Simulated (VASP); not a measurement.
A run of VASP 6.6.1 is set up as follows.

File INCAR:

```
SYSTEM = Ac2N
ALGO = Fast ; EDIFF = 1E-6
ENCUT = 520 ; GGA = PS
ISIF = 2 ; ISMEAR = 0
LASPH = .True. ; LCHARG = .False.
LREAL = .False. ; LWAVE = .False.
NBANDS = 20 ; NELM = 100
PREC = Accurate ; SIGMA = 0.05
```

The input KPOINTS:

```
k-points
0
Gamma
  10 10 10
  0 0 0
```

POSCAR

```
Ac2N
1.0
    0.0000000000      3.2996002506      3.2996002506
    3.2996002506      0.0000000000      3.2996002506
    3.2996002506      3.2996002506      0.0000000000
Ac N
2 1
Direct
    0.2500000000      0.2500000000      0.2500000000
    0.7500000000      0.7500000000      0.7500000000
    0.0000000000      0.0000000000      0.0000000000
```

Potentials or basis: VASP PAW PBE potentials, release 64 (Ac, N).

Launch:

```sh
$ cat potpaw_PBE.64/Ac/POTCAR potpaw_PBE.64/N/POTCAR > POTCAR
$ mpirun -np 1 vasp_std > vasp.out
```

Question: Estimate the band gap on the k mesh.

Answer: None (metal or under the smearing width).

Question: Estimate the pressure.

Answer: 0.1 GPa.

Caveat: the PAW data sets were made with another functional, which shifts forces and pressure a little; spin-orbit coupling is left out, which moves the levels of the heavy elements.

The PBEsol single point behind this (3 atoms in its input) took 97 s (wall time) on one MPI rank of Intel Xeon 6975P-C (Granite Rapids). The host was shared with other jobs.
